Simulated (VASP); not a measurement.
Consider the following.

```xyz
2
Lattice="0.0000 2.7343 2.7343 2.7343 0.0000 2.7343 2.7343 2.7343 0.0000" Properties=species:S:1:pos:R:3 pbc="T T T"
Mn     0.0000     0.0000     0.0000
Se     2.7343     2.7343     2.7343
```

Level of theory: PBEsol GGA, VASP's PBE PAW potentials (set 64) (plane waves; VASP). Settings: 300 eV cut-off, 10×10×10 Γ-centred mesh, Gaussian smearing of 0.20 eV, potentials Mn_pv Se.

At this cut-off the stress carries a Pulay error, which pulls relaxed volumes low. Energy and stress use the plane-wave basis of the starting cell. The run has a spin-polarised start. Other spin orders were not tried in this run. Rock-salt MnSe is an antiferromagnet at low temperature, so the ferromagnetic order run here is not its ground state, and the relaxed volume belongs to this order only.

### Question
The ions, cell shape and volume are relaxed. Predict the relaxed structure.

### Answer

```xyz
2
Lattice="0.0000 2.6177 2.6177 2.6177 0.0000 2.6177 2.6177 2.6177 0.0000" Properties=species:S:1:pos:R:3 pbc="T T T"
Mn     0.0000     0.0000     0.0000
Se     2.6177     2.6177     2.6177
```
Space group Fm-3m (225), at a tolerance of 0.03 Å. The cell ends with 4.30 μB, on the sites 3.95 0.06 μB.

### Question
How do energy and volume change from the first to the last step?

### Answer
The energy (σ→0) changes by -44.6 meV/atom and the volume by -12.3 %, in 5 ionic steps.

The structure comes from a computed database's MnSe entry (Fm-3m); how it stands against other phases isn't given here. This run relaxes it. Symmetry was kept, so distortions that lower it aren't found. The run is one of a series of settings (EDIFFG = -0.01, IBRION = 2, ISIF = 3, NSW = 50 against the base run), some of them coarse on purpose.
